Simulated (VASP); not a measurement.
# Cu5C2 in VASP: further runs

Aim: see how the results for Cu5C2 move with the level of theory and the settings. Levels: LDA, PBE. Tasks: single point.

Everything below comes from runs of VASP 6.6.1. Logs are shortened: lines on timing, memory, paths and dates and some standing lists are left out, and cuts for length are marked.

### 1 Starting point

The cell holds a slab with vacuum, 7 atoms: a = 2.556 Å, b = 2.556 Å, c = 29.348 Å, α = 90.00°, β = 90.00°, γ = 120.00°.

The cell was built by a generator and needn't be a form met in nature.

### 2 Single point, LDA

File INCAR:

```
SYSTEM = Cu5C2
PREC = Accurate
ENCUT = 520
EDIFF = 1E-6
ISMEAR = -1
SIGMA = 0.05
LREAL = .FALSE.
LASPH = .TRUE.
NELM = 100
ALGO = Fast
ISIF = 2
LWAVE = .FALSE.
LCHARG = .FALSE.
GGA = CA
NBANDS = 40
```

File KPOINTS:

```
regular mesh
0
G
  12 12 1
  0 0 0
```

File POSCAR:

```
Cu5C2
1.0
    2.5560000000      0.0000000000      0.0000000000
   -1.2780000000      2.2135609321      0.0000000000
    0.0000000000      0.0000000000     29.3480000000
Cu C
5 2
Direct
    0.0000000000      0.0000000000      0.2214801690
    0.3333333333      0.6666666667      0.2925923402
    0.6666666667      0.3333333333      0.3637045114
    0.0000000000      0.0000000000      0.4348166826
    0.3333333333      0.6666666667      0.5059288538
    0.3333333333      0.6666666667      0.7785198310
    0.6666666667      0.3333333333      0.7785198310
```

Potentials or basis: VASP PAW LDA potentials, release 64 (Cu, C).

On the command line:

```sh
$ cat potpaw_LDA.64/Cu/POTCAR potpaw_LDA.64/C/POTCAR > POTCAR
$ mpirun -np 1 vasp_std > vasp.out
```

OUTCAR:

```text
SYSTEM = Cu5C2
   PREC = Accurate
   ENCUT = 520
   EDIFF = 1E-6
   ISMEAR = -1
   LREAL = .FALSE.
   LASPH = .TRUE.
   NELM = 100
   ISIF = 2
   GGA = CA

 ion  position               nearest neighbor table
   1  0.000  0.000  0.221-   2 2.56   2 2.56   2 2.56
   2  0.333  0.667  0.293-   1 2.56   3 2.56   3 2.56   1 2.56   1 2.56   3 2.56
   3  0.667  0.333  0.364-   2 2.56   4 2.56   2 2.56   4 2.56   4 2.56   2 2.56
   4  0.000  0.000  0.435-   3 2.56   5 2.56   3 2.56   5 2.56   3 2.56   5 2.56
   5  0.333  0.667  0.506-   4 2.56   4 2.56   4 2.56
   6  0.333  0.667  0.779-   7 1.48   7 1.48   7 1.48
   7  0.667  0.333  0.779-   6 1.48   6 1.48   6 1.48

  LATTYP: Found a hexagonal cell.
 ALAT       =     2.5560000000
 C/A-ratio  =    11.4820031299

  Lattice vectors:

 A1 = (   2.5560000000,   0.0000000000,   0.0000000000)
 A2 = (  -1.2780000000,   2.2135609321,   0.0000000000)
 A3 = (   0.0000000000,   0.0000000000,  29.3480000000)

Analysis of symmetry for initial positions (statically):
=====================================================================
 Subroutine PRICEL returns:
 Original cell was already a primitive cell.

 Routine SETGRP: Setting up the symmetry group for a
 hexagonal supercell.

 Subroutine GETGRP returns: Found  6 space group operations
 (whereof  6 operations were pure point group operations)
 out of a pool of 24 trial point group operations.

The static configuration has the point symmetry C_3v.

Analysis of symmetry for dynamics (positions and initial velocities):
=====================================================================
 Subroutine PRICEL returns:
 Original cell was already a primitive cell.

 Routine SETGRP: Setting up the symmetry group for a
 hexagonal supercell.

 Subroutine GETGRP returns: Found  6 space group operations
 (whereof  6 operations were pure point group operations)
 out of a pool of 24 trial point group operations.

The dynamic configuration has the point symmetry C_3v.

 Subroutine INISYM returns: Found  6 space group operations
 (whereof  6 operations are pure point group operations),
 and found     1 'primitive' translations

----------------------------------------------------------------------------------------

                                     Primitive cell

  volume of cell :     166.0469

  direct lattice vectors                    reciprocal lattice vectors
     2.556000000  0.000000000  0.000000000     0.391236307  0.225880387  0.000000000
    -1.278000000  2.213560932  0.000000000     0.000000000  0.451760774  0.000000000
     0.000000000  0.000000000 29.348000000     0.000000000  0.000000000  0.034073872

  length of vectors
     2.556000000  2.556000000 29.348000000     0.451760774  0.451760774  0.034073872

  position of ions in fractional coordinates (direct lattice)
     0.000000000  0.000000000  0.221480169
     0.333333333  0.666666667  0.292592340
     0.666666667  0.333333333  0.363704511
     0.000000000  0.000000000  0.434816683
     0.333333333  0.666666667  0.505928854
     0.333333333  0.666666667  0.778519831
     0.666666667  0.333333333  0.778519831

  ion indices of the primitive-cell ions
   primitive index   ion index
                 1           1
                 2           2
                 3           3
                 4           4
                 5           5
                 6           6
                 7           7

----------------------------------------------------------------------------------------

 KPOINTS: regular mesh

Automatic generation of k-mesh.
 Grid dimensions read from file:
 generate k-points for:   12   12    1

 Generating k-lattice:

  Cartesian coordinates                     Fractional coordinates (reciprocal lattice)
     0.032603026  0.018823366  0.000000000     0.083333333  0.000000000  0.000000000
     0.000000000  0.037646731  0.000000000     0.000000000  0.083333333  0.000000000
     0.000000000  0.000000000  0.034073872     0.000000000  0.000000000  1.000000000

  Length of vectors
     0.037646731  0.037646731  0.034073872

  Shift w.r.t. Gamma in fractional coordinates (k-lattice)
     0.000000000  0.000000000  0.000000000

 Subroutine IBZKPT returns following result:
 ===========================================

 Found     19 irreducible k-points:

 Following reciprocal coordinates:
            Coordinates               Weight
  0.000000  0.000000  0.000000      1.000000
  0.083333 -0.000000  0.000000      6.000000
  0.166667  0.000000  0.000000      6.000000
  0.250000 -0.000000  0.000000      6.000000
  0.333333  0.000000  0.000000      6.000000
  0.416667  0.000000  0.000000      6.000000
[... 11 lines left out ...]
  0.333333  0.250000  0.000000     12.000000
  0.333333  0.333333  0.000000      2.000000
   k-points           NKPTS =     19   k-points in BZ     NKDIM =     19   number of bands    NBANDS=     40
   number of dos      NEDOS =    301   number of ions     NIONS =      7
   total plane-waves  NPLWV =  89600
   dimension x,y,z NGX =    20 NGY =   20 NGZ =  224
   dimension x,y,z NGXF=    40 NGYF=   40 NGZF=  448
   ions per type =               5   2
   NGX,Y,Z   is equivalent  to a cutoff of  13.01, 13.01, 12.69 a.u.
   NGXF,Y,Z  is equivalent  to a cutoff of  26.02, 26.02, 25.38 a.u.
 SYSTEM =  Cu5C2
   PREC   = accura    normal or accurate (medium, high low for compatibility)
   ISTART =      0    job   : 0-new  1-cont  2-samecut
   ICHARG =      2    charge: 1-file 2-atom 10-const
   ISPIN  =      1    spin polarized calculation?
   LNONCOLLINEAR =      F non collinear calculations
   LSORBIT =      F    spin-orbit coupling
   LASPH  =      T    aspherical Exc in radial PAW
   ENCUT  =  520.0 eV  38.22 Ry    6.18 a.u.   4.75  4.75 54.57*2*pi/ulx,y,z
   NELM   =    100;   NELMIN=  2; NELMDL= -5     # of ELM steps
   EDIFF  = 0.1E-05   stopping-criterion for ELM
   LREAL  =      F    real-space projection
   EDIFFG = 0.1E-04   stopping-criterion for IOM
   NSW    =      0    number of steps for IOM
   IBRION =     -1    ionic relax: 0-MD 1-quasi-New 2-CG
   NFREE  =      0    steps in history (QN), initial steepest desc. (CG)
   ISIF   =      2    stress and relaxation
   ISYM   =      2    0-nonsym 1-usesym 2-fastsym
   POTIM  = 0.5000    time-step for ionic-motion
   TEBEG  =    0.0;   TEEND  =   0.0 temperature during run
   PSTRESS=    0.0 pullay stress
   NELECT =      63.0000    total number of electrons
   NUPDOWN=      -1.0000    fix difference up-down
   EMIN   =  10.00;   EMAX   =-10.00  energy-range for DOS
   EFERMI =   0.00;   METHOD = LEGACY
   ISMEAR =    -1;   SIGMA  =   0.05  broadening in eV -4-tet -1-fermi 0-gaus
   EFERMI_NEDOS =   21; number of points for ismear=-14 and -15
   IALGO  =     68    algorithm
   IMIX   =      4    mixing-type and parameters
     AMIX     =   0.40;   BMIX     =  1.00
     AMIX_MAG =   1.60;   BMIX_MAG =  1.00
  volume/ion in A,a.u.               =      23.72       160.08
  Fermi-wavevector in a.u.,A,eV,Ry     =   1.185163  2.239633 19.110896  1.404611
  Thomas-Fermi vector in A             =   2.321362
   LORBIT       =      0    0 simple, 1 ext, 2 COOP (PROOUT), +10 PAW based schemes
   GGA     = CA    functional components
   LHFCALC =     F    Hartree Fock is set to
   AEXX    =    0.0000 exact exchange contribution
   IVDW    =     0    specifies the selected vdW correction
   LEPSILON=     F    determine dielectric tensor
   LRPA    =     F    only Hartree local field effects (RPA)
 non-spin polarized calculation
 RMM-DIIS sequential band-by-band and
  energy-cutoff  :      520.00
  volume of cell :      166.05
 maximum number of plane-waves:      4496
 NGX is ok and might be reduce to    20
   NGX =  9   NGY =  9   NGZ =109

 number of electron      63.0000011 magnetization

 Free energy of the ion-electron system (eV)
  ---------------------------------------------------
  ext. energy  EPLUGINS =         0.00000000
  ---------------------------------------------------
  free energy    TOTEN  =       -42.01161309 eV

  energy without entropy =      -41.99290135  energy(sigma->0) =      -42.00225722

 E-fermi :   0.4344     XC(G=0):  -6.7333

 val. band max:        0.3788337343   @ k =   0.1667   0.1667   0.0000
 cond. band min:       0.4426990353   @ k =   0.3333   0.3333   0.0000
 fundamental gap:      0.0638653010
 Fermi energy:         0.4343921563

 k-point     1 :       0.0000    0.0000    0.0000
  band No.  band energies     occupation
      1     -18.0196      2.00000
      2      -8.5328      2.00000
      3      -7.6871      2.00000
      4      -6.4972      2.00000
      5      -6.3567      2.00000
      6      -5.1376      2.00000
[... 32 lines left out ...]
     39       5.9254      0.00000
     40       8.0103      0.00000

 k-point     2 :       0.0833   -0.0000    0.0000
  band No.  band energies     occupation
      1     -17.8666      2.00000
      2      -8.3104      2.00000
      3      -7.4712      2.00000
      4      -6.3175      2.00000
      5      -6.1531      2.00000
      6      -4.9541      2.00000
[... 32 lines left out ...]
     39       8.0478      0.00000
     40       8.5735      0.00000

 k-point     3 :       0.1667    0.0000    0.0000
  band No.  band energies     occupation
      1     -17.4095      2.00000
      2      -7.6603      2.00000
      3      -6.8471      2.00000
      4      -5.7835      2.00000
      5      -5.5829      2.00000
      6      -4.7641      2.00000
[... 638 lines left out ...]
  band No.  band energies     occupation
      1     -12.7405      2.00000
      2     -10.9716      2.00000
      3      -8.6322      2.00000
      4      -3.7662      2.00000
      5      -3.7372      2.00000
      6      -3.5805      2.00000
[... 32 lines left out ...]
     39       7.1283      0.00000
     40       7.6077      0.00000

 k-point    19 :       0.3333    0.3333    0.0000
  band No.  band energies     occupation
      1     -11.6290      2.00000
      2     -11.6290      2.00000
      3      -9.3870      2.00000
      4      -3.5337      2.00000
      5      -3.4795      2.00000
      6      -3.4795      2.00000
[... 32 lines left out ...]
     39       6.4364      0.00000
     40       7.0847      0.00000

------------------------ aborting loop because EDIFF is reached ----------------------------------------

  FORCE on cell =-STRESS in cart. coord.  units (eV):
  Direction    XX          YY          ZZ          XY          YZ          ZX
  --------------------------------------------------------------------------------------
  -------------------------------------------------------------------------------------
  Total      -10.9412423    -10.9412423     -4.1973036      0.0000000     -0.0000000      0.0000000
  in kB     -105.5714233   -105.5714233    -40.4995435      0.0000000     -0.0000000      0.0000000
  external PRESSURE =     -83.8807967 kB  Pullay stress =       0.0000000 kB

 VOLUME and BASIS-vectors are now :
 -----------------------------------------------------------------------------
  energy-cutoff  :      520.00
  volume of cell :      166.05
      direct lattice vectors                 reciprocal lattice vectors
     2.556000000  0.000000000  0.000000000     0.391236307  0.225880387  0.000000000
    -1.278000000  2.213560932  0.000000000     0.000000000  0.451760774  0.000000000
     0.000000000  0.000000000 29.348000000     0.000000000  0.000000000  0.034073872

 POSITION                                       TOTAL-FORCE (eV/Angst)
 -----------------------------------------------------------------------------------
      0.00000      0.00000      6.50000         0.000000     -0.000000      0.491741
     -0.00000      1.47571      8.58700        -0.000000     -0.000000      0.013428
      1.27800      0.73785     10.67400         0.000000      0.000000      0.000177
      0.00000      0.00000     12.76100         0.000000     -0.000000     -0.012057
     -0.00000      1.47571     14.84800        -0.000000      0.000000     -0.492853
     -0.00000      1.47571     22.84800        -0.000000     -0.000000     -0.000214
      1.27800      0.73785     22.84800         0.000000      0.000000     -0.000223
 -----------------------------------------------------------------------------------
    total drift:                                0.000000     -0.000000      0.000152

  FREE ENERGIE OF THE ION-ELECTRON SYSTEM (eV)
  ---------------------------------------------------
  free  energy   TOTEN  =       -42.0116130935 eV

  energy  without entropy=      -41.9929013478  energy(sigma->0) =      -42.00225722
```

It took 4.8 min on 1 thread of Intel Xeon Platinum 8259CL at 2.50GHz (Skylake/Cascade Lake), shared host; peak memory 0.27 GiB.

Results:

```yaml
Free_energy: -42.0116 eV
Largest_force: 0.493 eV/Å
Band_gap_on_the_k_mesh: none (metal or under the smearing width)
```

Forces on the atoms (eV/Å):
```
Cu   0.000  0.000  0.492
Cu   0.000  0.000  0.013
Cu   0.000  0.000  0.000
Cu   0.000  0.000 -0.012
Cu   0.000  0.000 -0.493
C    0.000  0.000  0.000
C    0.000  0.000  0.000
```

### 3 Single point, PBE

Changes to INCAR since step 2:

```diff
@@ -13,3 +13,3 @@
 LCHARG = .FALSE.
-GGA = CA
+GGA = PE
 NBANDS = 40
```

KPOINTS is that of step 2.

POSCAR is that of step 2.

Potentials or basis: VASP PAW PBE potentials, release 64 (Cu, C).

On the command line:

```sh
$ cat potpaw_PBE.64/Cu/POTCAR potpaw_PBE.64/C/POTCAR > POTCAR
$ mpirun -np 1 vasp_std > vasp.out
```

It took 5.3 min on 1 thread of Intel Xeon Platinum 8259CL at 2.50GHz (Skylake/Cascade Lake), shared host; peak memory 0.33 GiB.

The run converged. Its results:

```
Free energy            : -35.9978 eV
Largest force          : 0.008 eV/Å
Band gap on the k mesh : none (metal or under the smearing width)
```

Forces on the atoms (eV/Å):
```
Cu   0.000  0.000  0.001
Cu   0.000  0.000  0.008
Cu   0.000  0.000  0.000
Cu   0.000  0.000 -0.007
Cu   0.000  0.000 -0.003
C    0.000  0.000  0.000
C    0.000  0.000  0.000
```

Levels at points of the mesh, in eV from the Fermi level:
```
           k point  band 29  band 30  band 31  band 32  band 33  band 34  band 35  band 36
(0.00, 0.00, 0.00)    -1.88    -1.67    -1.67    -1.57    -1.57    -0.98    -0.27     3.53
(0.50, 0.00, 0.00)    -1.33    -0.32     0.53     1.11     1.46     1.60     1.63     4.18
```
